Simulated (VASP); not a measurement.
# Li3TeH (Pm-3m) in VASP: notebook

The runs below take Li3TeH through elastic constants, with PBE.

Program: VASP 6.6.1. These are calculated values, not measurements. Logs are shortened: lines on timing, memory, paths and dates and some standing lists are left out, and cuts for length are marked.

### Step 1. The cell of the first run

Symmetry: Pm-3m, No. 221, cubic system. The conventional cell has a = 4.128 Å, b = 4.128 Å, c = 4.128 Å, α = 90.00°, β = 90.00°, γ = 90.00°. Within 3.8 Å of Te (site symmetry m-3m) lie 12 Li at 2.92 Å and 8 H at 3.57 Å. H (site symmetry m-3m) has 6 Li at 2.06 Å within 2.7 Å. Within 2.7 Å of Li (site symmetry 4/mmm) lie 2 H at 2.06 Å.

### Step 2. Elastic constants, PBE

INCAR

```
ALGO = Normal
EDIFF = 1E-8
ENCUT = 600
GGA = PE
IBRION = 6
ISIF = 3
ISMEAR = 0
LASPH = True
LCHARG = True
LREAL = False
LWAVE = False
NBANDS = 16
NELM = 100
NFREE = 2
NSW = 1
POTIM = 0.015
PREC = Accurate
SIGMA = 0.01
```

KPOINTS

```
k-points
0
Gamma
  6 6 6
```

POSCAR

```
Li3TeH
1.0
    4.1280000000      0.0000000000      0.0000000000
    0.0000000000      4.1280000000      0.0000000000
    0.0000000000      0.0000000000      4.1280000000
Te H Li
1 1 3
Direct
    0.0000000000      0.0000000000      0.0000000000
    0.5000000000      0.5000000000      0.5000000000
    0.5000000000      0.5000000000      0.0000000000
    0.5000000000      0.0000000000      0.5000000000
    0.0000000000      0.5000000000      0.5000000000
```

Potentials or basis: VASP PAW PBE potentials, release 64 (Te, H, Li_sv).

Run with:

```sh
$ cat potpaw_PBE.64/Te/POTCAR potpaw_PBE.64/H/POTCAR potpaw_PBE.64/Li_sv/POTCAR > POTCAR
$ mpirun -np 1 vasp_std > vasp.out
```

OUTCAR:

```text
EDIFF = 1E-8
   ENCUT = 600
   GGA = PE
   IBRION = 6
   ISIF = 3
   ISMEAR = 0
   LASPH = True
   LREAL = False
   NELM = 100
   NFREE = 2
   NSW = 1
   POTIM = 0.015
   PREC = Accurate

 ion  position               nearest neighbor table
   1  0.000  0.000  0.000-   3 2.92   4 2.92   5 2.92   4 2.92   5 2.92   3 2.92   5 2.92   5 2.92
                             3 2.92   4 2.92   4 2.92   3 2.92
   2  0.500  0.500  0.500-
   3  0.500  0.500  0.000-   1 2.92   1 2.92   1 2.92   1 2.92
   4  0.500  0.000  0.500-   1 2.92   1 2.92   1 2.92   1 2.92
   5  0.000  0.500  0.500-   1 2.92   1 2.92   1 2.92   1 2.92

  LATTYP: Found a simple cubic cell.
 ALAT       =     4.1280000000

  Lattice vectors:

 A1 = (   4.1280000000,   0.0000000000,   0.0000000000)
 A2 = (   0.0000000000,   4.1280000000,   0.0000000000)
 A3 = (   0.0000000000,   0.0000000000,   4.1280000000)

Analysis of symmetry for initial positions (statically):
=====================================================================
 Subroutine PRICEL returns:
 Original cell was already a primitive cell.

 Routine SETGRP: Setting up the symmetry group for a
 simple cubic supercell.

 Subroutine GETGRP returns: Found 48 space group operations
 (whereof 48 operations were pure point group operations)
 out of a pool of 48 trial point group operations.

The static configuration has the point symmetry O_h .

Analysis of symmetry for dynamics (positions and initial velocities):
=====================================================================
 Subroutine PRICEL returns:
 Original cell was already a primitive cell.

 Routine SETGRP: Setting up the symmetry group for a
 simple cubic supercell.

 Subroutine GETGRP returns: Found 48 space group operations
 (whereof 48 operations were pure point group operations)
 out of a pool of 48 trial point group operations.

The dynamic configuration has the point symmetry O_h .

 Subroutine INISYM returns: Found 48 space group operations
 (whereof 48 operations are pure point group operations),
 and found     1 'primitive' translations

----------------------------------------------------------------------------------------

                                     Primitive cell

  volume of cell :      70.3427

  direct lattice vectors                    reciprocal lattice vectors
     4.128000000  0.000000000  0.000000000     0.242248062  0.000000000  0.000000000
     0.000000000  4.128000000  0.000000000     0.000000000  0.242248062  0.000000000
     0.000000000  0.000000000  4.128000000     0.000000000  0.000000000  0.242248062

  length of vectors
     4.128000000  4.128000000  4.128000000     0.242248062  0.242248062  0.242248062

  position of ions in fractional coordinates (direct lattice)
     0.000000000  0.000000000  0.000000000
     0.500000000  0.500000000  0.500000000
     0.500000000  0.500000000  0.000000000
     0.500000000  0.000000000  0.500000000
     0.000000000  0.500000000  0.500000000

  ion indices of the primitive-cell ions
   primitive index   ion index
                 1           1
                 2           2
                 3           3
                 4           4
                 5           5

----------------------------------------------------------------------------------------

 KPOINTS: k-points

Automatic generation of k-mesh.
 Grid dimensions read from file:
 generate k-points for:    6    6    6

 Generating k-lattice:

  Cartesian coordinates                     Fractional coordinates (reciprocal lattice)
     0.040374677  0.000000000  0.000000000     0.166666667  0.000000000  0.000000000
     0.000000000  0.040374677  0.000000000     0.000000000  0.166666667  0.000000000
     0.000000000  0.000000000  0.040374677     0.000000000  0.000000000  0.166666667

  Length of vectors
     0.040374677  0.040374677  0.040374677
[... 61 lines left out ...]
   NUPDOWN=      -1.0000    fix difference up-down
   EMIN   =  10.00;   EMAX   =-10.00  energy-range for DOS
   EFERMI =   0.00;   METHOD = LEGACY
   ISMEAR =     0;   SIGMA  =   0.01  broadening in eV -4-tet -1-fermi 0-gaus
   EFERMI_NEDOS =   21; number of points for ismear=-14 and -15
   IALGO  =     38    algorithm
   IMIX   =      4    mixing-type and parameters
     AMIX     =   0.40;   BMIX     =  1.00
     AMIX_MAG =   1.60;   BMIX_MAG =  1.00
  volume/ion in A,a.u.               =      14.07        94.94
  Fermi-wavevector in a.u.,A,eV,Ry     =   0.999329  1.888458 13.587572  0.998658
  Thomas-Fermi vector in A             =   2.131612
   LORBIT       =      0    0 simple, 1 ext, 2 COOP (PROOUT), +10 PAW based schemes
   GGA     = PE    functional components
   LHFCALC =     F    Hartree Fock is set to
   AEXX    =    0.0000 exact exchange contribution
   IVDW    =     0    specifies the selected vdW correction
   LEPSILON=     F    determine dielectric tensor
   LRPA    =     F    only Hartree local field effects (RPA)
 finite differences with symmetry
 non-spin polarized calculation
 Gauss-broadening in eV      SIGMA  =   0.01
  energy-cutoff  :      600.00
  volume of cell :       70.34
 maximum number of plane-waves:      2364
 NGX is ok and might be reduce to    36
   NGX = 17   NGY = 17   NGZ = 17

--------------------------------------- Ionic step        1  -------------------------------------------

 number of electron      16.0000024 magnetization

 Free energy of the ion-electron system (eV)
  ---------------------------------------------------
  ext. energy  EPLUGINS =         0.00000000
  ---------------------------------------------------
  free energy    TOTEN  =       -16.10794934 eV

  energy without entropy =      -16.10794934  energy(sigma->0) =      -16.10794934

------------------------ aborting loop because EDIFF is reached ----------------------------------------

  FORCE on cell =-STRESS in cart. coord.  units (eV):
  Direction    XX          YY          ZZ          XY          YZ          ZX
  --------------------------------------------------------------------------------------
  -------------------------------------------------------------------------------------
  Total        0.7158757      0.7158757      0.7158757      0.0000000      0.0000000     -0.0000000
  in kB       16.3053135     16.3053135     16.3053135      0.0000000      0.0000000     -0.0000000
  external PRESSURE =      16.3053135 kB  Pullay stress =       0.0000000 kB
[... 98 lines left out ...]
  FREE ENERGIE OF THE ION-ELECTRON SYSTEM (eV)
  ---------------------------------------------------
  free  energy   TOTEN  =       -16.0927787950 eV

  energy  without entropy=      -16.0927787950  energy(sigma->0) =      -16.09277879

[... ionic steps 4 to 18 ...]

--------------------------------------- Ionic step       19  -------------------------------------------

 number of electron      16.0000020 magnetization

------------------------ aborting loop because EDIFF is reached ----------------------------------------
[... 73 lines left out ...]
--------------------------------------- Ionic step       21  -------------------------------------------

 number of electron      16.0000020 magnetization

 Free energy of the ion-electron system (eV)
  ---------------------------------------------------
  ext. energy  EPLUGINS =         0.00000000
  ---------------------------------------------------
  free energy    TOTEN  =       -16.10774265 eV

  energy without entropy =      -16.10774265  energy(sigma->0) =      -16.10774265

 E-fermi :   4.0066     XC(G=0):  -8.9361

 val. band max:        3.8191371964   @ k =   0.0000   0.5000   0.5000
 cond. band min:       6.7404170744   @ k =   0.5000   0.5000   0.5000
 fundamental gap:      2.9212798780
 Fermi energy:         4.0065635538

 k-point     1 :       0.0000    0.0000    0.0000
  band No.  band energies     occupation
      1     -41.9850      2.00000
      2     -41.9533      2.00000
      3     -41.9531      2.00000
      4      -7.0607      2.00000
      5       0.8910      2.00000
      6       2.3153      2.00000
[... 433 lines left out ...]
      3     -41.9543      2.00000
      4      -6.8810      2.00000
      5       0.0348      2.00000
      6       1.6540      2.00000
[... 8 lines left out ...]
     15      11.0948      0.00000
     16      13.1700      0.00000

 [... further k-points ...]
[... 5 lines left out ...]
  --------------------------------------------------------------------------------------
  -------------------------------------------------------------------------------------
  Total        0.7157485      0.7157485      0.7171902      0.0000000      0.0000000      0.0000000
  in kB       16.3024167     16.3024167     16.3352540      0.0000000      0.0000000      0.0000000
  external PRESSURE =      16.3133625 kB  Pullay stress =       0.0000000 kB
[... 20 lines left out ...]
  FREE ENERGIE OF THE ION-ELECTRON SYSTEM (eV)
  ---------------------------------------------------
  free  energy   TOTEN  =       -16.1077426544 eV

  energy  without entropy=      -16.1077426544  energy(sigma->0) =      -16.10774265

 INTERNAL STRAIN TENSORS FROM STRAINED CELLS
 ============================================

 INTERNAL STRAIN TENSOR FOR ION    1 for displacements in x,y,z  (eV/Angst):
          X           Y           Z          XY          YZ          ZX
  --------------------------------------------------------------------------------
  x     0.00000     0.00000     0.00000     0.00000     0.00000     0.00000
  y     0.00000     0.00000     0.00000    -0.00000     0.00000     0.00000
  z     0.00000     0.00000     0.00000     0.00000     0.00000     0.00000

 INTERNAL STRAIN TENSORS FROM DISPLACED ATOMS
 ============================================

 INTERNAL STRAIN TENSOR FOR ION    1 for displacements in x,y,z  (eV/Angst):
          X           Y           Z          XY          YZ          ZX
  --------------------------------------------------------------------------------
  x     0.00000     0.00000     0.00000     0.00000     0.00000     0.00000
  y     0.00000     0.00000     0.00000     0.00000     0.00000     0.00000
  z     0.00000     0.00000     0.00000     0.00000     0.00000     0.00000

 INTERNAL STRAIN TENSOR FOR ION    5 for displacements in x,y,z  (eV/Angst):
          X           Y           Z          XY          YZ          ZX
  --------------------------------------------------------------------------------
  x     0.00000     0.00000     0.00000     0.00000     0.00000     0.00000
  y     0.00000     0.00000     0.00000     0.00000     0.00000     0.00000
  z     0.00000     0.00000     0.00000     0.00000     0.00000     0.00000

 Eigenvectors and eigenvalues of the dynamical matrix
 ----------------------------------------------------

   1 f  =   22.499456 THz   141.368253 2PiTHz  750.501075 cm-1    93.050232 meV
             X         Y         Z           dx          dy          dz
      0.000000  0.000000  0.000000    -0.001690   -0.044579   -0.000000
      2.064000  2.064000  2.064000     0.037549    0.990656    0.000000
      2.064000  2.064000  0.000000    -0.003286   -0.086689    0.000000
      2.064000  0.000000  2.064000    -0.003286   -0.012173    0.000000
      0.000000  2.064000  2.064000    -0.000461   -0.086689    0.000000
[... 105 lines left out ...]
  15 f/i=    0.014525 THz     0.091261 2PiTHz    0.484490 cm-1     0.060069 meV
             X         Y         Z           dx          dy          dz
      0.000000  0.000000  0.000000     0.880573    0.280407    0.001357
      2.064000  2.064000  2.064000     0.078119    0.024876    0.000120
      2.064000  2.064000  0.000000     0.205577    0.065463    0.000315
      2.064000  0.000000  2.064000     0.205577    0.065180    0.000317
      0.000000  2.064000  2.064000     0.204686    0.065463    0.000317

--------------------------------------------------------------------------------------------------------

 ELASTIC MODULI CONTR FROM IONIC RELAXATION (kBar)
 Direction    XX          YY          ZZ          XY          YZ          ZX
 --------------------------------------------------------------------------------
 XX           0.0000      0.0000      0.0000      0.0000      0.0000      0.0000
 YY           0.0000      0.0000      0.0000      0.0000      0.0000      0.0000
 ZZ           0.0000      0.0000      0.0000      0.0000      0.0000      0.0000
 XY           0.0000      0.0000      0.0000      0.0000      0.0000      0.0000
 YZ           0.0000      0.0000      0.0000      0.0000      0.0000      0.0000
 ZX           0.0000      0.0000      0.0000      0.0000      0.0000      0.0000
 --------------------------------------------------------------------------------

 TOTAL ELASTIC MODULI (kBar)
 Direction    XX          YY          ZZ          XY          YZ          ZX
 --------------------------------------------------------------------------------
 XX         850.7093    153.7122    153.7122      0.0000      0.0000      0.0000
 YY         153.7122    850.7093    153.7122     -0.0000      0.0000      0.0000
 ZZ         153.7122    153.7122    850.7093      0.0000     -0.0000     -0.0000
 XY           0.0000     -0.0000      0.0000    365.0002      0.0000      0.0000
 YZ           0.0000      0.0000     -0.0000      0.0000    365.0002      0.0000
 ZX           0.0000      0.0000     -0.0000      0.0000      0.0000    365.0002
 --------------------------------------------------------------------------------
```

Wall time 11 min (1 thread of Intel Xeon Platinum 8488C (Sapphire Rapids), shared host); peak memory 0.34 GiB.

Results:

```yaml
Elastic_constants_C11_C12_C44: 87, 17, 37 GPa
Voigt_bulk_modulus: 40 GPa
Highest_phonon_frequency_at_Γ_LO-TO_splitting_left_out: 751 cm⁻¹
```

Phonon frequencies in cm⁻¹ (negative: imaginary):
| q point | frequencies |
| --- | --- |
| (0.000, 0.000, 0.000) | 0 0 0 195 195 195 260 260 260 323 323 323 751 751 751 |

Elastic tensor in Voigt notation (GPa, in the Cartesian axes of the cell as first typed):
```
87 17 17  0  0  0
17 87 17  0  0  0
17 17 87  0  0  0
 0  0  0 37  0  0
 0  0  0  0 37  0
 0  0  0  0  0 37
```

Clamped-ion elastic tensor (GPa):
```
87 17 17  0  0  0
17 87 17  0  0  0
17 17 87  0  0  0
 0  0  0 37  0  0
 0  0  0  0 37  0
 0  0  0  0  0 37
```

Note on the elastic constants: the cell is under a pressure of 1.6 GPa, the mean of the first three numbers on OUTCAR's first "in kB" line. By convention, VASP's IBRION = 6 tables give the curvature of the energy in logarithmic strain, while the moduli and stability follow from the slopes of stress against strain. In a stressed cell the two differ by the pressure in the nine constants of the upper-left block (C11, C12, …, C33). So 1.6 GPa was added to those nine, and the others, such as C44, are unchanged. That makes C11 87 GPa in place of 85, and the Voigt bulk modulus 40 GPa in place of 39. The table in the OUTCAR excerpt is as VASP printed it.

Caveat: the cell is under stress, which shifts elastic constants; the cutoff is under 1.25 times the usual one of these potentials, so pressure, stress and relaxed cells hold a basis-set (Pulay) error; spin-orbit coupling is left out, which moves the levels of the heavy elements.

### Step 3. Elastic constants, PBE

This run uses another cell than the first one, of 13.23 Å³/atom, 0.940 times its volume.

INCAR: that of step 2 with these lines changed.

```diff
@@ -8,3 +8,3 @@
 LASPH = True
-LCHARG = True
+LCHARG = False
 LREAL = False
```

KPOINTS is that of step 2.

POSCAR: that of step 2 with these lines changed.

```diff
@@ -2,5 +2,5 @@
 1.0
-    4.1280000000      0.0000000000      0.0000000000
-    0.0000000000      4.1280000000      0.0000000000
-    0.0000000000      0.0000000000      4.1280000000
+    4.0440000000      0.0000000000      0.0000000000
+    0.0000000000      4.0440000000      0.0000000000
+    0.0000000000      0.0000000000      4.0440000000
 Te H Li
```

Potentials or basis: VASP PAW PBE potentials, release 64 (Te, H, Li_sv).

Run with:

```sh
$ cat potpaw_PBE.64/Te/POTCAR potpaw_PBE.64/H/POTCAR potpaw_PBE.64/Li_sv/POTCAR > POTCAR
$ mpirun -np 1 vasp_std > vasp.out
```

It took 10 min on 1 thread of Intel Xeon 6975P-C, shared host; peak memory 0.33 GiB.

The run converged. Its results:

```
Elastic constants C11, C12, C44                         : 106, 23, 42 GPa
Voigt bulk modulus                                      : 50 GPa
Highest phonon frequency at Γ, LO-TO splitting left out : 802 cm⁻¹
```

Phonon frequencies in cm⁻¹ (negative: imaginary):
```tsv
q point	frequencies
(0.000, 0.000, 0.000)	0 0 0 219 219 219 289 289 289 356 356 356 802 802 802
```

Elastic tensor in Voigt notation (GPa, in the Cartesian axes of the cell as first typed):
```
106  23  23   0   0   0
 23 106  23   0   0   0
 23  23 106   0   0   0
  0   0   0  42   0   0
  0   0   0   0  42   0
  0   0   0   0   0  42
```

Clamped-ion elastic tensor (GPa):
```
106  23  23   0   0   0
 23 106  23   0   0   0
 23  23 106   0   0   0
  0   0   0  42   0   0
  0   0   0   0  42   0
  0   0   0   0   0  42
```

Note on the elastic constants: here the cell is under a pressure of 4.4 GPa, so 4.4 GPa was added to the nine constants of the upper-left block (C11, C12, …, C33). That makes C11 106 GPa in place of 101, and the Voigt bulk modulus 50 GPa in place of 46.

Caveat: the cell is under stress, which shifts elastic constants; the cutoff is under 1.25 times the usual one of these potentials, so pressure, stress and relaxed cells hold a basis-set (Pulay) error; spin-orbit coupling is left out, which moves the levels of the heavy elements.

### Step 4. Elastic constants, PBE

This run uses another cell than the first one, of 14.52 Å³/atom, 1.032 times its volume.

INCAR

```
SYSTEM = Li3TeH
PREC = Accurate
ENCUT = 600
EDIFF = 1E-8
ISMEAR = 0
SIGMA = 0.01
LREAL = .FALSE.
LASPH = .TRUE.
NELM = 80
ALGO = Normal
ISIF = 3
LWAVE = .FALSE.
LCHARG = .FALSE.
GGA = PE
IBRION = 6
NFREE = 2
POTIM = 0.015
NSW = 1
```

KPOINTS

```
Automatic mesh
0
G
  6 6 6
  0 0 0
```

POSCAR: that of step 3 with these lines changed.

```diff
@@ -2,5 +2,5 @@
 1.0
-    4.0440000000      0.0000000000      0.0000000000
-    0.0000000000      4.0440000000      0.0000000000
-    0.0000000000      0.0000000000      4.0440000000
+    4.1716000000      0.0000000000      0.0000000000
+    0.0000000000      4.1716000000      0.0000000000
+    0.0000000000      0.0000000000      4.1716000000
 Te H Li
```

Run with:

```sh
$ cat potpaw_PBE.64/Te/POTCAR potpaw_PBE.64/H/POTCAR potpaw_PBE.64/Li_sv/POTCAR > POTCAR
$ mpirun -np 1 vasp_std > vasp.out
```

Wall time 11 min (1 thread of Intel Xeon 6975P-C, shared host); peak memory 0.34 GiB.

Results (log left out):

- Elastic constants C11, C12, C44: 78, 15, 34 GPa
- Voigt bulk modulus: 36 GPa
- Highest phonon frequency at Γ, LO-TO splitting left out: 726 cm⁻¹

Phonon frequencies in cm⁻¹ (negative: imaginary):
```csv
q point,frequencies
"(0.000, 0.000, 0.000)",-1 -1 -1 183 183 183 247 247 247 307 307 307 726 726 726
```

Elastic tensor in Voigt notation (GPa, in the Cartesian axes of the cell as first typed):
```
78 15 15  0  0  0
15 78 15  0  0  0
15 15 78  0  0  0
 0  0  0 34  0  0
 0  0  0  0 34  0
 0  0  0  0  0 34
```

Clamped-ion elastic tensor (GPa):
```
78 15 15  0  0  0
15 78 15  0  0  0
15 15 78  0  0  0
 0  0  0 34  0  0
 0  0  0  0 34  0
 0  0  0  0  0 34
```

Note on the elastic constants: here the cell is under a pressure of 0.42 GPa, so 0.42 GPa was added to the nine constants of the upper-left block (C11, C12, …, C33).

Caveat: the cutoff is under 1.25 times the usual one of these potentials, so pressure, stress and relaxed cells hold a basis-set (Pulay) error; spin-orbit coupling is left out, which moves the levels of the heavy elements.
